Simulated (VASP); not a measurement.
Given:

```
CELL_PARAMETERS angstrom
      0.00000     1.91154     1.91154
      1.91154     0.00000     1.91154
      1.91154     1.91154     0.00000
ATOMIC_POSITIONS crystal
  Rh 0.00000 0.00000 0.00000
```

Level of theory: PBE GGA, VASP's PBE PAW potentials (set 64) (plane waves; VASP). Settings: 480 eV cut-off, 20×20×20 Γ-centred mesh, first-order Methfessel-Paxton smearing of 0.10 eV, potentials Rh_pv.

Stress in GPa, positive for a compressed cell; the cube axes lie along x, y and z, and the ions stay on their sites.

```
strain          σxx    σyy    σzz
------------  -----  -----  -----
none           1.41   1.41   1.41
εzz = +0.5 %   0.50   0.50  -0.66
εzz = -0.5 %   2.36   2.36   3.55
εzz = +1.0 %  -0.38  -0.38  -2.67
εzz = -1.0 %   3.35   3.35   5.76
εzz = +1.5 %  -1.21  -1.21  -4.63
εzz = -1.5 %   4.38   4.38   8.04
εzz = +2.0 %  -2.01  -2.01  -6.54
εzz = -2.0 %   5.45   5.45  10.39
```

Fit C11 and C12 to these rows, and predict the stress for εzz = +3.0 %.

Least squares on Δσ_i = −C11 ε_i − C12 (ε_j + ε_k) over all components shown gives C11 = 423 GPa and C12 = 186 GPa, and so σxx, σyy, σzz = -4.18, -4.18, -11.27 GPa. The run gave -3.50, -3.50, -10.16 GPa; the difference holds the non-linear terms and numerical noise.

Left out are shears, moved atoms, failed runs and, from the fit, strains over 2.5 %.

The compound is Rh in the fcc structure.
